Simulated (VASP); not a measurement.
All values below come from RPBE GGA, VASP's PBE PAW potentials (set 64) (plane waves; VASP).

The input files of a VASP run:

### POSCAR
```
Cu3Au
3.784770
  0.9999998939   0.0000000000   0.0000000000
  0.0000000000   0.9999998939   0.0000000000
  0.0000000000   0.0000000000   0.9999998939
Cu Au
3 1
Cartesian
  0.0000000000   0.4999999469   0.4999999469
  0.4999999469   0.0000000000   0.4999999469
  0.4999999469   0.4999999469   0.0000000000
  0.0000000000   0.0000000000   0.0000000000
```

KPOINTS:
```
Automatic mesh
0
Gamma
8 8 8
0 0 0
```

**INCAR**
```
# general
SYSTEM  = Cu3Au
PREC    = Accurate
ENCUT   = 520
LREAL   = .False.   # projection in real space or not
LASPH   = .True.   # aspherical one-centre terms

# electronic loop
EDIFF   = 1E-7   # SCF stop (eV)
NELM    = 100   # most electronic steps
ALGO    = Normal   # blocked Davidson
LMAXMIX = 6

# smearing
ISMEAR  = 1   # Methfessel-Paxton
SIGMA   = 0.1   # width (eV)

# functional
GGA     = RP

# ions
ISIF    = 2

# output
LWAVE   = .False.
LCHARG  = .False.
```

POTCAR, in this order: Cu Au (PBE.64 set). Program: vasp_std.

Unless said otherwise, spin-orbit coupling is left out, though it shifts the bands of the heavy elements here.

Q: Predict the energy per atom (σ→0), pressure, band gap (on the k-mesh).

A: 
The energy per atom (σ→0) comes out as -303.1 kJ/mol of atoms and the band gap (on the k-mesh) is none (metal, semimetal or under 0.01 eV). The pressure is 4.54 GPa.

**OSZICAR**
```
...
DAV:  10    -0.125637072754E+02    0.32381E-01   -0.15892E-01  2968   0.110E+01    0.178E-01
DAV:  11    -0.125646923847E+02   -0.98511E-03   -0.14580E-02  2654   0.146E+00    0.233E-01
DAV:  12    -0.125645171609E+02    0.17522E-03   -0.36946E-04  2742   0.236E-01    0.933E-02
DAV:  13    -0.125644690826E+02    0.48078E-04   -0.21439E-04  2716   0.159E-01    0.180E-02
DAV:  14    -0.125644688891E+02    0.19351E-06   -0.18875E-05  2166   0.455E-02    0.103E-02
DAV:  15    -0.125644689939E+02   -0.10482E-06   -0.49457E-07  1830   0.964E-03    0.348E-03
DAV:  16    -0.125644689548E+02    0.39081E-07   -0.11142E-07  1026   0.889E-03
   1 F= -.12564469E+02 E0= -.12564328E+02  d E =-.422803E-03
```

The compound is Cu3Au in the L1_2 structure. This cell is one point of a volume scan, at 0.97 of the reference volume.
